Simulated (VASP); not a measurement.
# LuInN2 (alpha-NaFeO2 type (invented)) (R-3m) in VASP: single point with PBE

Aim: the single point of LuInN2 (alpha-NaFeO2 type (invented)) with PBE.

All numbers are computed with VASP 6.6.1; they aren't measurements. Logs are shortened: lines on timing, memory, paths and dates and some standing lists are left out, and cuts for length are marked.

## (1) The cell of the first run

It takes space group R-3m (No. 166, trigonal). Conventional cell: a = 3.387 Å, b = 3.387 Å, c = 16.082 Å, α = 90.00°, β = 90.00°, γ = 120.00°. In (site symmetry -3m) has 6 N at 2.38 Å within 3.1 Å. Within 3.1 Å of Lu (site symmetry -3m) lie 6 N at 2.36 Å. N (site symmetry 3m) has 3 Lu at 2.36 Å and 3 In at 2.38 Å within 3.1 Å.

## (2) Single point, PBE

File INCAR:

```
SYSTEM = LuInN2
ALGO     = Normal         ! electronic algorithm
EDIFF    = 1E-6           ! SCF threshold, eV
ENCUT    = 520            ! plane-wave cutoff, eV
GGA      = PE             ! functional
ISIF     = 2              ! what is computed and relaxed
ISMEAR   = 0              ! smearing method
LASPH    = .True.         ! aspherical terms in the spheres
LCHARG   = .False.        ! write CHGCAR
LREAL    = .False.        ! projectors in reciprocal space
LWAVE    = .False.        ! write WAVECAR
NBANDS   = 32             ! bands
NELM     = 60             ! most SCF steps
PREC     = Accurate       ! precision mode
SIGMA    = 0.02           ! smearing width, eV
```

File KPOINTS:

```
k-points
0
Gamma
  9 9 9
  0 0 0
```

File POSCAR:

```
LuInN2
1.0
    1.6933009251      0.9776277449      5.3606954820
   -1.6933009251      0.9776277449      5.3606954820
    0.0000000000     -1.9552554899      5.3606954820
In Lu N
1 1 2
Direct
    0.0000000000      0.0000000000      0.0000000000
    0.5000000000      0.5000000000      0.5000000000
    0.2486665608      0.2486665608      0.2486665608
    0.7513334392      0.7513334392      0.7513334392
```

Potentials or basis: VASP PAW PBE potentials, release 64 (In_d, Lu, N).

On the command line:

```console
> cat potpaw_PBE.64/In_d/POTCAR potpaw_PBE.64/Lu/POTCAR potpaw_PBE.64/N/POTCAR > POTCAR
> mpirun -np 1 vasp_std > vasp.out
```

OUTCAR:

```text
SYSTEM = LuInN2
   EDIFF = 1E-6
   ENCUT = 520
   GGA = PE
   ISIF = 2
   ISMEAR = 0
   LASPH = .True.
   LREAL = .False.
   NELM = 60
   PREC = Accurate

 ion  position               nearest neighbor table
   1  0.000  0.000  0.000-   4 2.38   4 2.38   3 2.38   3 2.38   4 2.38   3 2.38   2 3.32   2 3.32
                             2 3.32   2 3.32   2 3.32   2 3.32
   2  0.500  0.500  0.500-   3 2.36   3 2.36   4 2.36   4 2.36   3 2.36   4 2.36   1 3.32   1 3.32
                             1 3.32   1 3.32   1 3.32   1 3.32
   3  0.249  0.249  0.249-   2 2.36   2 2.36   2 2.36   1 2.38   1 2.38   1 2.38
   4  0.751  0.751  0.751-   2 2.36   2 2.36   2 2.36   1 2.38   1 2.38   1 2.38

  LATTYP: Found a trigonal (rhomboedric) cell.
 ALAT       =     5.7061440642
 COS(alpha) =     0.8238783187

  Lattice vectors:

 A1 = (   1.6933009251,   0.9776277449,   5.3606954820)
 A2 = (  -1.6933009251,   0.9776277449,   5.3606954820)
 A3 = (   0.0000000000,  -1.9552554899,   5.3606954820)

Analysis of symmetry for initial positions (statically):
=====================================================================
 Subroutine PRICEL returns:
 Original cell was already a primitive cell.

 Routine SETGRP: Setting up the symmetry group for a
 trigonal (rhombohedral) supercell.

 Subroutine GETGRP returns: Found 12 space group operations
 (whereof 12 operations were pure point group operations)
 out of a pool of 12 trial point group operations.

The static configuration has the point symmetry D_3d.

Analysis of symmetry for dynamics (positions and initial velocities):
=====================================================================
 Subroutine PRICEL returns:
 Original cell was already a primitive cell.

 Routine SETGRP: Setting up the symmetry group for a
 trigonal (rhombohedral) supercell.

 Subroutine GETGRP returns: Found 12 space group operations
 (whereof 12 operations were pure point group operations)
 out of a pool of 12 trial point group operations.

The dynamic configuration has the point symmetry D_3d.

 Subroutine INISYM returns: Found 12 space group operations
 (whereof 12 operations are pure point group operations),
 and found     1 'primitive' translations

----------------------------------------------------------------------------------------

                                     Primitive cell

  volume of cell :      53.2451

  direct lattice vectors                    reciprocal lattice vectors
     1.693300925  0.977627745  5.360695482     0.295281242  0.170480704  0.062180986
    -1.693300925  0.977627745  5.360695482    -0.295281242  0.170480704  0.062180986
     0.000000000 -1.955255490  5.360695482     0.000000000 -0.340961409  0.062180986

  length of vectors
     5.706144064  5.706144064  5.706144064     0.346584993  0.346584993  0.346584993

  position of ions in fractional coordinates (direct lattice)
     0.000000000  0.000000000  0.000000000
     0.500000000  0.500000000  0.500000000
     0.248666561  0.248666561  0.248666561
     0.751333439  0.751333439  0.751333439

  ion indices of the primitive-cell ions
   primitive index   ion index
                 1           1
                 2           2
                 3           3
                 4           4

----------------------------------------------------------------------------------------

 KPOINTS: k-points

Automatic generation of k-mesh.
 Grid dimensions read from file:
 generate k-points for:    9    9    9

 Generating k-lattice:

  Cartesian coordinates                     Fractional coordinates (reciprocal lattice)
     0.032809027  0.018942300  0.006908998     0.111111111 -0.000000000 -0.000000000
    -0.032809027  0.018942300  0.006908998    -0.000000000  0.111111111 -0.000000000
     0.000000000 -0.037884601  0.006908998    -0.000000000 -0.000000000  0.111111111

  Length of vectors
     0.038509444  0.038509444  0.038509444

  Shift w.r.t. Gamma in fractional coordinates (k-lattice)
     0.000000000  0.000000000  0.000000000

 Subroutine IBZKPT returns following result:
 ===========================================

 Found     85 irreducible k-points:

 Following reciprocal coordinates:
            Coordinates               Weight
  0.000000  0.000000  0.000000      1.000000
  0.111111  0.000000 -0.000000      6.000000
  0.222222  0.000000  0.000000      6.000000
  0.333333 -0.000000  0.000000      6.000000
  0.444444  0.000000  0.000000      6.000000
  0.111111  0.111111 -0.000000      6.000000
[... 16 lines left out ...]
 -0.333333  0.333333  0.000000      6.000000
  0.444444  0.444444  0.000000      6.000000
 [... further k-points ...]
   k-points           NKPTS =     85   k-points in BZ     NKDIM =     85   number of bands    NBANDS=     32
   number of dos      NEDOS =    301   number of ions     NIONS =      4
   total plane-waves  NPLWV =  74088
   dimension x,y,z NGX =    42 NGY =   42 NGZ =   42
   dimension x,y,z NGXF=    84 NGYF=   84 NGZF=   84
   ions per type =               1   1   2
   NGX,Y,Z   is equivalent  to a cutoff of  12.24, 12.24, 12.24 a.u.
   NGXF,Y,Z  is equivalent  to a cutoff of  24.47, 24.47, 24.47 a.u.
 SYSTEM =  LuInN2
   PREC   = accura    normal or accurate (medium, high low for compatibility)
   ISTART =      0    job   : 0-new  1-cont  2-samecut
   ICHARG =      2    charge: 1-file 2-atom 10-const
   ISPIN  =      1    spin polarized calculation?
   LNONCOLLINEAR =      F non collinear calculations
   LSORBIT =      F    spin-orbit coupling
   LASPH  =      T    aspherical Exc in radial PAW
   ENCUT  =  520.0 eV  38.22 Ry    6.18 a.u.  10.61 10.61 10.61*2*pi/ulx,y,z
   NELM   =     60;   NELMIN=  2; NELMDL= -5     # of ELM steps
   EDIFF  = 0.1E-05   stopping-criterion for ELM
   LREAL  =      F    real-space projection
   EDIFFG = 0.1E-04   stopping-criterion for IOM
   NSW    =      0    number of steps for IOM
   IBRION =     -1    ionic relax: 0-MD 1-quasi-New 2-CG
   NFREE  =      0    steps in history (QN), initial steepest desc. (CG)
   ISIF   =      2    stress and relaxation
   ISYM   =      2    0-nonsym 1-usesym 2-fastsym
   POTIM  = 0.5000    time-step for ionic-motion
   TEBEG  =    0.0;   TEEND  =   0.0 temperature during run
   PSTRESS=    0.0 pullay stress
   NELECT =      48.0000    total number of electrons
   NUPDOWN=      -1.0000    fix difference up-down
   EMIN   =  10.00;   EMAX   =-10.00  energy-range for DOS
   EFERMI =   0.00;   METHOD = LEGACY
   ISMEAR =     0;   SIGMA  =   0.02  broadening in eV -4-tet -1-fermi 0-gaus
   EFERMI_NEDOS =   21; number of points for ismear=-14 and -15
   IALGO  =     38    algorithm
   IMIX   =      4    mixing-type and parameters
     AMIX     =   0.40;   BMIX     =  1.00
     AMIX_MAG =   1.60;   BMIX_MAG =  1.00
  volume/ion in A,a.u.               =      13.31        89.83
  Fermi-wavevector in a.u.,A,eV,Ry     =   1.581473  2.988551 34.028962  2.501058
  Thomas-Fermi vector in A             =   2.681543
   LORBIT       =      0    0 simple, 1 ext, 2 COOP (PROOUT), +10 PAW based schemes
   GGA     = PE    functional components
   LHFCALC =     F    Hartree Fock is set to
   AEXX    =    0.0000 exact exchange contribution
   IVDW    =     0    specifies the selected vdW correction
   LEPSILON=     F    determine dielectric tensor
   LRPA    =     F    only Hartree local field effects (RPA)
 non-spin polarized calculation
 Gauss-broadening in eV      SIGMA  =   0.02
  energy-cutoff  :      520.00
  volume of cell :       53.25
 maximum number of plane-waves:      1459
   NGX = 21   NGY = 21   NGZ = 21

 number of electron      48.0000004 magnetization

 Free energy of the ion-electron system (eV)
  ---------------------------------------------------
  ext. energy  EPLUGINS =         0.00000000
  ---------------------------------------------------
  free energy    TOTEN  =       -26.63356743 eV

  energy without entropy =      -26.63356743  energy(sigma->0) =      -26.63356743

 E-fermi :   6.3331     XC(G=0): -12.1719

 val. band max:        6.0983687558   @ k =   0.4444   0.4444   0.4444
 cond. band min:       7.3180819893   @ k =   0.0000   0.0000   0.0000
 fundamental gap:      1.2197132335
 Fermi energy:         6.3330565247

 k-point     1 :       0.0000    0.0000    0.0000
  band No.  band energies     occupation
      1     -48.4671      2.00000
      2     -19.4166      2.00000
      3     -18.9742      2.00000
      4     -18.9742      2.00000
      5      -8.4572      2.00000
      6      -7.6876      2.00000
[... 24 lines left out ...]
     31      14.5193      0.00000
     32      15.8027      0.00000

 k-point     2 :       0.1111    0.0000   -0.0000
  band No.  band energies     occupation
      1     -48.4638      2.00000
      2     -19.3998      2.00000
      3     -19.0497      2.00000
      4     -18.9894      2.00000
      5      -8.2848      2.00000
      6      -7.7567      2.00000
[... 24 lines left out ...]
     31      14.3937      0.00000
     32      15.4618      0.00000

 k-point     3 :       0.2222    0.0000    0.0000
  band No.  band energies     occupation
      1     -48.4552      2.00000
      2     -19.3576      2.00000
      3     -19.2340      2.00000
      4     -19.0275      2.00000
      5      -8.1628      2.00000
      6      -7.7156      2.00000
[... 24 lines left out ...]
     31      14.3228      0.00000
     32      15.7086      0.00000

 k-point     4 :       0.3333   -0.0000    0.0000
  band No.  band energies     occupation
      1     -48.4454      2.00000
      2     -19.4374      2.00000
      3     -19.3049      2.00000
      4     -19.0705      2.00000
      5      -8.3735      2.00000
      6      -7.6629      2.00000
[... 654 lines left out ...]
     31      14.9673      0.00000
     32      16.5142      0.00000

 k-point    23 :      -0.3333    0.3333    0.0000
  band No.  band energies     occupation
      1     -48.4346      2.00000
      2     -19.3902      2.00000
      3     -19.3894      2.00000
      4     -19.2501      2.00000
      5      -8.2333      2.00000
      6      -8.2301      2.00000
[... 24 lines left out ...]
     31      15.1169      0.00000
     32      16.6227      0.00000

 k-point    24 :       0.4444    0.4444    0.0000
  band No.  band energies     occupation
      1     -48.4391      2.00000
      2     -19.5607      2.00000
      3     -19.2712      2.00000
      4     -19.0978      2.00000
      5      -8.6562      2.00000
      6      -7.7123      2.00000
[... 24 lines left out ...]
     31      15.1039      0.00000
     32      16.1828      0.00000

 [... further k-points ...]

------------------------ aborting loop because EDIFF is reached ----------------------------------------

  FORCE on cell =-STRESS in cart. coord.  units (eV):
  Direction    XX          YY          ZZ          XY          YZ          ZX
  --------------------------------------------------------------------------------------
  -------------------------------------------------------------------------------------
  Total        0.2006795      0.2006795      0.1836238      0.0000000     -0.0000000      0.0000000
  in kB        6.0385613      6.0385613      5.5253469      0.0000000     -0.0000000      0.0000000
  external PRESSURE =       5.8674899 kB  Pullay stress =       0.0000000 kB

 VOLUME and BASIS-vectors are now :
 -----------------------------------------------------------------------------
  energy-cutoff  :      520.00
  volume of cell :       53.25
      direct lattice vectors                 reciprocal lattice vectors
     1.693300925  0.977627745  5.360695482     0.295281242  0.170480704  0.062180986
    -1.693300925  0.977627745  5.360695482    -0.295281242  0.170480704  0.062180986
     0.000000000 -1.955255490  5.360695482     0.000000000 -0.340961409  0.062180986

 POSITION                                       TOTAL-FORCE (eV/Angst)
 -----------------------------------------------------------------------------------
      0.00000      0.00000      0.00000         0.000000      0.000000      0.000000
      0.00000     -0.00000      8.04104        -0.000000     -0.000000      0.000000
      0.00000     -0.00000      3.99908        -0.000000     -0.000000      0.040102
      0.00000     -0.00000     12.08301        -0.000000      0.000000     -0.040102
 -----------------------------------------------------------------------------------
    total drift:                               -0.000000     -0.000000     -0.000000

  FREE ENERGIE OF THE ION-ELECTRON SYSTEM (eV)
  ---------------------------------------------------
  free  energy   TOTEN  =       -26.6335674290 eV

  energy  without entropy=      -26.6335674290  energy(sigma->0) =      -26.63356743
```

Run time: 6 min. Hardware: 1 thread of AMD EPYC 7R43 (Zen 3), shared host; peak memory 0.34 GiB.

What came out:

| Quantity | Value |
| --- | --- |
| Free energy | -26.6336 eV |
| Pressure | 0.6 GPa |
| Largest force | 0.040 eV/Å |
| Band gap on the k mesh | 1.22 eV (least direct gap 1.40 eV) |

Forces on the atoms (eV/Å):
```
In   0.000  0.000  0.000
Lu   0.000  0.000  0.000
N    0.000  0.000  0.040
N    0.000  0.000 -0.040
```

Levels at points of the mesh, in eV from the valence-band top:
```tsv
k point	band 22	band 23	band 24	band 25	band 26	band 27
(0.00, 0.00, 0.00)	-0.34	-0.34	-0.18	1.22	4.33	4.78
```

Caveat: spin-orbit coupling is left out, which moves the levels of the heavy elements; an odd mesh through Γ misses points on the zone boundary, where band edges can lie.
